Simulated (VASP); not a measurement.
# LaSi3Ir: which input changes matter

Aim: change the input of a sound run on LaSi3Ir piece by piece and see what each change does. All runs use PBEsol. The start is a cell from a database of measured crystal structures.

Method: PBEsol; plane waves and PAW (La, Si, Ir), in VASP 6.6.1.

## (1) The starting structure

Symmetry: I4mm, No. 107, tetragonal system. Conventional cell: a = 4.278 Å, b = 4.278 Å, c = 9.830 Å, α = 90.00°, β = 90.00°, γ = 90.00°. La has 12 Si at 3.15 to 3.34 Å and 5 Ir at 3.39 Å nearest. Nearest to Si lie 2 Ir at 2.38 Å and 6 Si at 2.60 to 3.03 Å and 4 La at 3.17 to 3.34 Å. Nearest to Si lie 1 Ir at 2.40 Å and 4 Si at 2.60 Å and 4 La at 3.15 Å. Nearest to Ir lie 5 Si at 2.38 to 2.40 Å and 5 La at 3.39 Å. Farther neighbours are not listed.

Structure file:

```xyz
5
Lattice="0.0000 -4.2780 0.0000 -4.2780 0.0000 0.0000 2.1390 -2.1390 -4.9150" Properties=species:S:1:pos:R:3 pbc="T T T"
La    0.0000    0.0000    0.0000
Si   -2.1390   -4.2780   -2.3445
Si    0.0000   -2.1390   -2.3445
Si   -2.1390   -2.1390   -0.8729
Ir    0.0000   -4.2780   -3.3884
```

## (2) Reference run

A single point writes out density, ELF and potential. PBEsol restores the gradient expansion of exchange and is tuned for the cells of solids.

File INCAR:

```
SYSTEM = LaSi3Ir
PREC = Accurate
ENCUT = 400
EDIFF = 1E-06
NELM = 100
ISMEAR = -1
SIGMA = 0.05
LREAL = .FALSE.
ALGO = Normal
GGA = PS
NBANDS = 22
LASPH = .TRUE.
LORBIT = 11
LWAVE = .FALSE.
LCHARG = .TRUE.
ISIF = 2
LELF = .TRUE.
LVHAR = .TRUE.
```

File POSCAR:

```
LaSi3Ir
1.0
    0.0000000000     -4.2780000000      0.0000000000
   -4.2780000000      0.0000000000      0.0000000000
    2.1390000000     -2.1390000000     -4.9150000000
La Si Ir
1 3 1
Direct
    0.0000000000      0.0000000000      0.0000000000
    0.7615000000      0.7385000000      0.4770000000
    0.2615000000      0.2385000000      0.4770000000
    0.4112000000      0.5888000000      0.1776000000
    0.6553000000      0.3447000000      0.6894000000
```

File KPOINTS:

```
Automatic mesh
0
Gamma
6 6 6
0 0 0
```

Potentials, in the order of the species: La, Si and Ir (PBE family, release 64).

Command:

```console
> mpirun -np 4 vasp_std
```

Log:

```text
[banner, memory and clock lines left out]
running    4 mpi-ranks, on    1 nodes
 distrk:  each k-point on    4 cores,    1 groups
 distr:  one band on    1 cores,    4 groups

 POSCAR found type information on POSCAR LaSiIr
 POSCAR found :  3 types and       5 ions
|                                                                             |
|               ----> ADVICE to this user running VASP <----                  |
|                                                                             |
|     You enforced a specific xc type in the INCAR file but a different       |
|     [... a line on the potential file left out ...]
|     I HOPE YOU KNOW WHAT YOU ARE DOING!                                     |
|                                                                             |

 LDA part: xc-table for (Slater+PW92), standard interpolation
|                                                                             |
|           W    W    AA    RRRRR   N    N  II  N    N   GGGG   !!!           |
|           W    W   A  A   R    R  NN   N  II  NN   N  G    G  !!!           |
|           W    W  A    A  R    R  N N  N  II  N N  N  G       !!!           |
|           W WW W  AAAAAA  RRRRR   N  N N  II  N  N N  G  GGG   !            |
|           WW  WW  A    A  R   R   N   NN  II  N   NN  G    G                |
|           W    W  A    A  R    R  N    N  II  N    N   GGGG   !!!           |
|                                                                             |
|     The number of bands has been changed from the values supplied in        |
|     The orbitals not found in the WAVECAR file will be initialized with     |
|     random numbers, which is usually adequate. For correlated               |
|     calculations, however, you should redo the groundstate calculation.     |
|     I found NBANDS = 22. Now, NBANDS = 24.                                  |
|                                                                             |

 POSCAR, INCAR and KPOINTS ok, starting setup
 FFT: planning ... GRIDC
 FFT: planning ... GRID_SOFT
 FFT: planning ... GRID
 WAVECAR not read
 entering main loop
       N       E                     dE             d eps       ncg     rms          rms(c)
DAV:   1     0.200153223133E+03    0.20015E+03   -0.10072E+04  1472   0.135E+03
DAV:   2    -0.772750329749E+00   -0.20093E+03   -0.17461E+03  1632   0.264E+02
DAV:   3    -0.362480804488E+02   -0.35475E+02   -0.32917E+02  2248   0.107E+02
DAV:   4    -0.381091164934E+02   -0.18610E+01   -0.18394E+01  2592   0.273E+01
DAV:   5    -0.381677360199E+02   -0.58620E-01   -0.58505E-01  2080   0.449E+00    0.165E+01
DAV:   6    -0.375041948146E+02    0.66354E+00   -0.11485E+01  2424   0.251E+01    0.461E+00
DAV:   7    -0.370593303337E+02    0.44486E+00   -0.37888E+00  2384   0.165E+01    0.442E+00
DAV:   8    -0.370066826955E+02    0.52648E-01   -0.46243E-01  2296   0.449E+00    0.951E-01
DAV:   9    -0.369920338756E+02    0.14649E-01   -0.13130E-01  2456   0.294E+00    0.460E-01
DAV:  10    -0.369907965041E+02    0.12374E-02   -0.14592E-02  2272   0.960E-01    0.115E-01
DAV:  11    -0.369909881792E+02   -0.19168E-03   -0.15610E-03  2520   0.245E-01    0.769E-02
DAV:  12    -0.369911040337E+02   -0.11585E-03   -0.40037E-04  2312   0.107E-01    0.329E-02
DAV:  13    -0.369911164151E+02   -0.12381E-04   -0.83694E-05  2672   0.554E-02    0.173E-02
DAV:  14    -0.369911284232E+02   -0.12008E-04   -0.52124E-05  2088   0.359E-02    0.735E-03
DAV:  15    -0.369911291238E+02   -0.70060E-06   -0.73411E-06  2352   0.196E-02
   1 F= -.36991129E+02 E0= -.36982909E+02  d E =-.164397E-01
```

Elapsed: 12 s, on 4 MPI ranks of AMD EPYC 9R45, shared host; peak memory 0.51 GiB; 45 s of CPU time.

Lines that name or quote the potential files are left out of all logs, and their timing lines are given in words.

Parts of OUTCAR (step 2):

```text
ion  position               nearest neighbor table
   1  0.000  0.000  0.000-   4 3.15   4 3.15   4 3.15   4 3.15   3 3.17   2 3.17   3 3.17   2 3.17
                             3 3.34   2 3.34   2 3.34   3 3.34   5 3.39   5 3.39   5 3.39   5 3.39
   2  0.761  0.739  0.477-   5 2.38   5 2.38   4 2.60   4 2.60   3 3.03   3 3.03   3 3.03   3 3.03
                             1 3.17   1 3.17   1 3.34   1 3.34
   3  0.261  0.239  0.477-   5 2.38   5 2.38   4 2.60   4 2.60   2 3.03   2 3.03   2 3.03   2 3.03
                             1 3.17   1 3.17   1 3.34   1 3.34
   4  0.411  0.589  0.178-   5 2.40   3 2.60   2 2.60   3 2.60   2 2.60   1 3.15   1 3.15   1 3.15
                             1 3.15
   5  0.655  0.345  0.689-   3 2.38   2 2.38   3 2.38   2 2.38   4 2.40   1 3.39   1 3.39   1 3.39
                             1 3.39   1 3.39

  LATTYP: Found a body centered tetragonal cell.
 ALAT       =     4.2780000000
 C/A-ratio  =     2.2978027115

 Subroutine GETGRP returns: Found  8 space group operations
 (whereof  8 operations were pure point group operations)

The static configuration has the point symmetry C_4v.

 Found     30 irreducible k-points:

   k-points           NKPTS =     30   k-points in BZ     NKDIM =     30   number of bands    NBANDS=     24

   dimension x,y,z NGX =    28 NGY =   28 NGZ =   40
   dimension x,y,z NGXF=    56 NGYF=   56 NGZF=   80

   ENCUT  =  400.0 eV  29.40 Ry    5.42 a.u.   6.98  6.98  9.41*2*pi/ulx,y,z

   NELECT =      32.0000    total number of electrons

 k-points in reciprocal lattice and weights: Automatic mesh
   0.00000000  0.00000000  0.00000000       0.005
   0.16666667  0.00000000  0.00000000       0.037
   0.33333333  0.00000000 -0.00000000       0.037
   0.50000000  0.00000000 -0.00000000       0.019
   0.16666667  0.16666667  0.00000000       0.019
   0.33333333  0.16666667  0.00000000       0.074
   0.50000000  0.16666667 -0.00000000       0.074
  -0.33333333  0.16666667  0.00000000       0.074
  -0.16666667  0.16666667  0.00000000       0.037
[...]
-0.16666667  0.16666667  0.33333333       0.019
   0.00000000  0.00000000  0.50000000       0.005

 average (electrostatic) potential at core
       1 -94.1060       2 -79.9364       3 -79.9364       4 -79.6502       5 -48.7805

 E-fermi :   9.5020

 k-point     1 :       0.0000    0.0000    0.0000
  band No.  band energies     occupation
    ...
     11       6.1288      2.00000
     12       6.2699      2.00000
     13       6.7201      2.00000
     14       7.7801      2.00000
     15       7.7801      2.00000
     16       9.5630      0.45621
     17       9.5630      0.45621
     18      10.6207      0.00000
     19      11.3226      0.00000
     20      11.6889      0.00000
    ...

 k-point     2 :       0.1667    0.0000    0.0000
  band No.  band energies     occupation
    ...
     13       6.7756      2.00000
     14       7.8484      2.00000
     15       7.9488      2.00000
     16       8.7484      2.00000
     17       9.0695      1.99965
     18      10.6862      0.00000
     19      11.4618      0.00000
     20      11.7544      0.00000
     21      11.8298      0.00000
     22      11.8852      0.00000
    ...

 k-point     3 :       0.3333    0.0000   -0.0000
  band No.  band energies     occupation
    ...
     13       6.9150      2.00000
     14       7.5209      2.00000
     15       7.9599      2.00000
     16       8.5377      2.00000
     17       9.1465      1.99837
     18      10.8933      0.00000
     19      11.6121      0.00000
     20      11.8195      0.00000
     21      11.9076      0.00000
     22      11.9735      0.00000
    ...

  Total       -0.7955231     -0.7955231     -1.0160628      0.0000000      0.0000000      0.0000000
  in kB      -14.1696231    -14.1696231    -18.0978111      0.0000000      0.0000000      0.0000000
  external PRESSURE =     -15.4790191 kB  Pullay stress =       0.0000000 kB

  energy-cutoff  :      400.00
  volume of cell :       89.95
      direct lattice vectors                 reciprocal lattice vectors
     0.000000000 -4.278000000  0.000000000     0.000000000 -0.233754091  0.101729400
    -4.278000000  0.000000000  0.000000000    -0.233754091  0.000000000 -0.101729400
     2.139000000 -2.139000000 -4.915000000     0.000000000  0.000000000 -0.203458800

 POSITION                                       TOTAL-FORCE (eV/Angst)
 -----------------------------------------------------------------------------------
      0.00000      0.00000      0.00000        -0.000000      0.000000     -0.103363
     -2.13900     -4.27800     -2.34445        -0.000000      0.000000      0.100145
     -0.00000     -2.13900     -2.34445        -0.000000      0.000000      0.100145
     -2.13900     -2.13900     -0.87290        -0.000000      0.000000      0.257029
     -0.00000     -4.27800     -3.38840         0.000000     -0.000000     -0.353955
 -----------------------------------------------------------------------------------
    total drift:                               -0.000002      0.000002     -0.000768

  FREE ENERGIE OF THE ION-ELECTRON SYSTEM (eV)
  ---------------------------------------------------
  free  energy   TOTEN  =       -36.9911291238 eV

  energy  without entropy=      -36.9746894508  energy(sigma->0) =      -36.98290929

 total charge
# of ion       s       p       d       f       tot
--------------------------------------------------
    1        2.027   5.629   0.763   0.173   8.592
    2        0.771   0.834   0.000   0.000   1.605
    3        0.771   0.834   0.000   0.000   1.605
    4        0.771   0.868   0.000   0.000   1.638
    5        0.721   0.772   7.244   0.000   8.737
--------------------------------------------------
tot          5.061   8.936   8.007   0.173  22.177

[... 3 further parts left out ...]
```

The k-mesh is coarse for a metal. The PAW data sets were made with PBE, which is usual practice but a small mismatch for other functionals.

This step gave:

```yaml
scf_cycles: 15
electrons: 32
bands: 24
irreducible_k_points: 30
symmetry_operations: 8
free_energy_toten: -36.99 eV
energy_at_zero_smearing: -36.98 eV
fermi_energy: 9.502 eV
pressure: -1.548 GPa
metallic: yes
```

Force by atom:

```tsv
atom	x (eV/Å)	y (eV/Å)	z (eV/Å)	size
La1	0.000	0.000	-0.103	0.103
Si2	0.000	0.000	0.100	0.100
Si3	0.000	0.000	0.100	0.100
Si4	0.000	0.000	0.257	0.257
Ir5	0.000	0.000	-0.354	0.354
```

ELF in the ac plane of the conventional cell at fractional y = 0.000, with atoms of La and Si and Ir within 0.2 Å of it. It is the smooth field of the valence electrons, not physical close to the nuclei.

Values, 24 rows by 14 columns, each cell a mean:
```
0.61 0.76 0.84 0.66 0.24 0.06 0.07 0.07 0.06 0.10 0.43 0.78 0.83 0.68
0.86 0.85 0.74 0.41 0.13 0.10 0.15 0.17 0.13 0.09 0.22 0.58 0.81 0.86
0.63 0.52 0.30 0.14 0.16 0.29 0.41 0.43 0.36 0.23 0.13 0.19 0.40 0.59
0.11 0.10 0.10 0.19 0.38 0.56 0.64 0.66 0.62 0.49 0.29 0.14 0.09 0.11
0.09 0.11 0.19 0.34 0.51 0.59 0.58 0.57 0.59 0.57 0.44 0.26 0.14 0.10
0.24 0.24 0.30 0.42 0.48 0.38 0.22 0.18 0.28 0.44 0.47 0.36 0.26 0.24
0.47 0.46 0.48 0.56 0.60 0.46 0.22 0.16 0.33 0.55 0.60 0.52 0.47 0.47
0.61 0.65 0.69 0.72 0.77 0.76 0.67 0.63 0.71 0.77 0.75 0.71 0.68 0.63
0.37 0.55 0.74 0.78 0.78 0.79 0.80 0.79 0.80 0.79 0.78 0.78 0.67 0.44
0.11 0.32 0.63 0.74 0.70 0.65 0.63 0.63 0.64 0.67 0.73 0.72 0.50 0.19
0.35 0.47 0.64 0.67 0.56 0.41 0.31 0.29 0.35 0.47 0.62 0.67 0.57 0.40
0.74 0.74 0.71 0.61 0.44 0.24 0.13 0.10 0.17 0.33 0.53 0.67 0.73 0.74
0.56 0.55 0.53 0.48 0.37 0.22 0.10 0.08 0.15 0.29 0.43 0.50 0.54 0.56
0.29 0.33 0.35 0.35 0.35 0.29 0.21 0.19 0.24 0.33 0.35 0.36 0.35 0.30
0.03 0.08 0.21 0.31 0.37 0.44 0.44 0.44 0.45 0.41 0.34 0.28 0.15 0.05
0.01 0.02 0.15 0.35 0.50 0.64 0.67 0.67 0.67 0.59 0.43 0.27 0.07 0.01
0.02 0.09 0.28 0.49 0.68 0.76 0.65 0.59 0.72 0.75 0.59 0.40 0.18 0.04
0.24 0.30 0.43 0.60 0.75 0.66 0.33 0.21 0.49 0.74 0.70 0.51 0.36 0.26
0.38 0.39 0.46 0.61 0.68 0.50 0.22 0.16 0.34 0.61 0.67 0.54 0.42 0.38
0.31 0.31 0.34 0.45 0.58 0.61 0.61 0.61 0.61 0.61 0.52 0.39 0.31 0.31
0.27 0.22 0.16 0.21 0.40 0.63 0.76 0.79 0.72 0.53 0.30 0.17 0.18 0.25
0.74 0.67 0.47 0.24 0.20 0.38 0.58 0.62 0.50 0.28 0.18 0.33 0.58 0.72
0.78 0.83 0.82 0.57 0.22 0.15 0.24 0.28 0.19 0.14 0.36 0.72 0.84 0.81
0.44 0.70 0.84 0.72 0.31 0.08 0.08 0.09 0.07 0.14 0.51 0.82 0.81 0.56
```
Columns run along a (4.3 Å), rows up along c (9.8 Å), edges of the conventional cell, whose origin can differ from the input's. Atoms in or near the plane, at fractional coordinates: La at (0.00, 0.00), Si at (0.50, 0.74), Si at (0.50, 0.24), Si at (0.00, 0.59), Ir at (0.00, 0.34).

Electrostatic potential energy in the ac plane of the conventional cell at fractional y = 0.000, with atoms of La and Si and Ir within 0.2 Å of it. With pseudopotentials it is smooth inside the atoms' cores, unlike the true potential.

Ten even steps from '0' (-100 eV) to '9' (3 eV), each cell a mean:
```
01479999998620
35789999999864
88999999999988
99999999999999
99999865789999
99998410269999
99998400268999
88999754689998
35899999999863
02699999999840
13799999999852
78999999999987
99999999999999
78899999999987
55789999999865
44689999999754
55789865789865
78898410268987
99998400269999
99999754689999
99999999999999
77899999999987
13689999999742
00379999998610
```
Columns run along a (4.3 Å; values clipped at the 3rd and 97th percentile), rows up along c (9.8 Å), edges of the conventional cell, whose origin can differ from the input's. Atoms in or near the plane, at fractional coordinates: La at (0.00, 0.00), Si at (0.50, 0.74), Si at (0.50, 0.24), Si at (0.00, 0.59), Ir at (0.00, 0.34).

Valence density in the ac plane of the conventional cell at fractional y = 0.000, with atoms of La and Si and Ir within 0.2 Å of it. It is the smooth field of the valence electrons, not physical close to the nuclei.

Ten even steps from '0' (-0.1 e/Å³) to '9' (2.5 e/Å³), each cell a mean:
```
36531000001464
65310000001246
22100000000112
00000111110000
00001111111000
00011100111000
11111100111111
11111111111111
11111111111111
01111111111110
01111000001111
22110000001112
22110000001112
43211000001134
76421100111357
97531111112469
76432211222357
43222100122234
11111100111111
11111111111111
11101111111011
43210011101123
66421000001356
15631000002463
```
Columns run along a (4.3 Å), rows up along c (9.8 Å), edges of the conventional cell, whose origin can differ from the input's. Atoms in or near the plane, at fractional coordinates: La at (0.00, 0.00), Si at (0.50, 0.74), Si at (0.50, 0.24), Si at (0.00, 0.59), Ir at (0.00, 0.34).

The pressure is -1.55 GPa and the largest force 0.354 eV/Å, so the cell is not at a minimum at these settings.

(Part 1 of 4 ends here.)

[Lines on the potential files, build, host, timing and source positions are cut from VASP's logs without a mark.]

[Logs are printed without paths, hosts, clocks, repeated set-up lines and the standing remarks that a program may print on its own settings, such as how far it seeks lower states.]

[Hosts, paths, dates, database ids (printed as entryN), source tags and the programs' standing remarks are cut or masked in the printed files.]

[A measured line is paired with the nearest computed mode of its activity, which favours agreement.]

[In band tables of VASP the shares of atoms and orbitals are scaled to a sum of 1 inside the atoms' spheres.]
